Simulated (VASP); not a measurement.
Method: SCAN meta-GGA, VASP's PBE PAW potentials (set 64) (plane waves; VASP).

A VASP calculation is set up with these files.

**KPOINTS**
```
kpoints
0
G
  16 16 16
```

File KPOINTS_OPT:
```
k-points along high-symmetry lines
10
Line-mode
Reciprocal
  0.000000   0.000000   0.000000 ! GAMMA
  0.500000   0.000000   0.500000 ! X

  0.500000   0.000000   0.500000 ! X
  0.625000   0.250000   0.625000 ! U

  0.375000   0.375000   0.750000 ! K
  0.000000   0.000000   0.000000 ! GAMMA

  0.000000   0.000000   0.000000 ! GAMMA
  0.500000   0.500000   0.500000 ! L

  0.500000   0.500000   0.500000 ! L
  0.500000   0.250000   0.750000 ! W

  0.500000   0.250000   0.750000 ! W
  0.500000   0.000000   0.500000 ! X
```

INCAR:
```
LCHARG = .FALSE.
LREAL = .FALSE.   # projection in real space or not
LMIXTAU = .TRUE.
NEDOS = 601   # DOS grid
ALGO = Normal   # blocked Davidson
LWAVE = .FALSE.
ISMEAR = -5
ENCUT = 520
EDIFF = 1E-7   # SCF stop (eV)
METAGGA = SCAN
PREC = Accurate
LORBIT = 11
NELM = 100   # most electronic steps
ISIF = 2   # forces and stress, cell fixed
LMAXMIX = 4   # l cut-off of mixed one-centre charges
SYSTEM = NbC
LASPH = .TRUE.   # aspherical one-centre terms
```

**POSCAR**
```
NbC
4.4718650
  0.0000000000   0.4999999569   0.4999999569
  0.4999999569   0.0000000000   0.4999999569
  0.4999999569   0.4999999569   0.0000000000
Nb C
1 1
direct
  0.0000000000   0.0000000000   0.0000000000
  0.5000000000   0.5000000000   0.5000000000
```

POTCAR, in this order: Nb_sv C (PBE.64 set). Program: vasp_std.

The run wrote:

File OSZICAR:
```
       N       E                     dE             d eps       ncg     rms          rms(c)
DAV:   1     0.121802012864E+03    0.12180E+03   -0.93909E+03  3488   0.145E+03
DAV:   2    -0.447101844252E+02   -0.16651E+03   -0.15944E+03  4052   0.506E+02
DAV:   3    -0.542170300804E+02   -0.95068E+01   -0.91705E+01  5096   0.969E+01
DAV:   4    -0.548805159116E+02   -0.66349E+00   -0.65603E+00  5376   0.250E+01
DAV:   5    -0.549119044586E+02   -0.31389E-01   -0.31308E-01  5404   0.426E+00    0.151E+01
DAV:   6    -0.445168868372E+02    0.10395E+02   -0.15562E+01  5548   0.505E+01    0.332E+00
DAV:   7    -0.446204283036E+02   -0.10354E+00   -0.63862E-01  4088   0.113E+01    0.140E+00
DAV:   8    -0.442181379474E+02    0.40229E+00   -0.43454E-01  5288   0.104E+01    0.101E+00
DAV:   9    -0.445364570598E+02   -0.31832E+00   -0.44880E-01  4584   0.919E+00    0.632E-01
DAV:  10    -0.445342873129E+02    0.21697E-02   -0.88925E-02  4136   0.385E+00    0.278E-01
DAV:  11    -0.445356056747E+02   -0.13184E-02   -0.31493E-02  5488   0.209E+00    0.302E-01
DAV:  12    -0.445359179411E+02   -0.31227E-03   -0.54158E-03  5004   0.113E+00    0.140E-01
DAV:  13    -0.445358498079E+02    0.68133E-04   -0.12813E-03  4248   0.540E-01    0.211E-02
DAV:  14    -0.445358978388E+02   -0.48031E-04   -0.88609E-04  4092   0.379E-01    0.365E-02
DAV:  15    -0.445358140865E+02    0.83752E-04   -0.14104E-04  5140   0.165E-01    0.260E-02
DAV:  16    -0.445358147923E+02   -0.70583E-06   -0.39750E-06  4932   0.184E-02    0.257E-02
DAV:  17    -0.445357989372E+02    0.15855E-04   -0.91220E-06  4516   0.258E-02    0.185E-02
DAV:  18    -0.445357698738E+02    0.29063E-04   -0.48842E-05  4808   0.798E-02    0.125E-02
DAV:  19    -0.445357715791E+02   -0.17053E-05   -0.66318E-06  4420   0.279E-02    0.141E-02
DAV:  20    -0.445357702577E+02    0.13214E-05   -0.58361E-07  4444   0.115E-02    0.152E-02
DAV:  21    -0.445357703941E+02   -0.13636E-06   -0.56980E-08  2152   0.305E-03    0.163E-02
DAV:  22    -0.445357699095E+02    0.48463E-06   -0.23427E-07  3016   0.797E-03    0.142E-02
DAV:  23    -0.445357697468E+02    0.16268E-06   -0.31154E-08  1964   0.256E-03    0.140E-02
DAV:  24    -0.445357697093E+02    0.37479E-07   -0.99175E-09  1972   0.182E-03
   1 F= -.44535770E+02 E0= -.44535770E+02  d E =0.000000E+00
       N       E                     dE             ncg
```

OUTCAR:
```
------------------------ aborting loop because EDIFF is reached ----------------------------------------
  FORCE on cell =-STRESS in cart. coord.  units (eV):
  Direction    XX          YY          ZZ          XY          YZ          ZX
  --------------------------------------------------------------------------------------
  Total        0.0027375      0.0027375      0.0027375     -0.0000000      0.0000000     -0.0000000
  in kB        0.1961786      0.1961786      0.1961786     -0.0000000      0.0000000     -0.0000000
  external PRESSURE =       0.1961786 kB  Pullay stress =       0.0000000 kB
  volume of cell :       22.36
      direct lattice vectors                 reciprocal lattice vectors
     0.000000000  2.235932307  2.235932307    -0.223620366  0.223620366  0.223620366
     2.235932307  0.000000000  2.235932307     0.223620366 -0.223620366  0.223620366
     2.235932307  2.235932307  0.000000000     0.223620366  0.223620366 -0.223620366
 POSITION                                       TOTAL-FORCE (eV/Angst)
 -----------------------------------------------------------------------------------
      0.00000      0.00000      0.00000         0.000000     -0.000000      0.000000
      2.23593      2.23593      2.23593         0.000000      0.000000      0.000000
 -----------------------------------------------------------------------------------
    total drift:                                0.000000     -0.000000     -0.000000
  FREE ENERGIE OF THE ION-ELECTRON SYSTEM (eV)
  ---------------------------------------------------
  free  energy   TOTEN  =       -44.5357697093 eV

  energy  without entropy=      -44.5357697093  energy(sigma->0) =      -44.53576971

 total charge

# of ion       s       p       d       tot
------------------------------------------
    1        2.165   6.082   2.352  10.598
    2        0.897   1.539   0.000   2.436
--------------------------------------------------
tot          3.061   7.621   2.352  13.034
```
(Selected blocks of OUTCAR.)

For a metal the tetrahedron method with Blöchl corrections gives inexact stress and forces.

The compound is NbC in the rock salt structure. It was relaxed first. The electron count is odd and the run is not spin-polarised, which forces a metal.
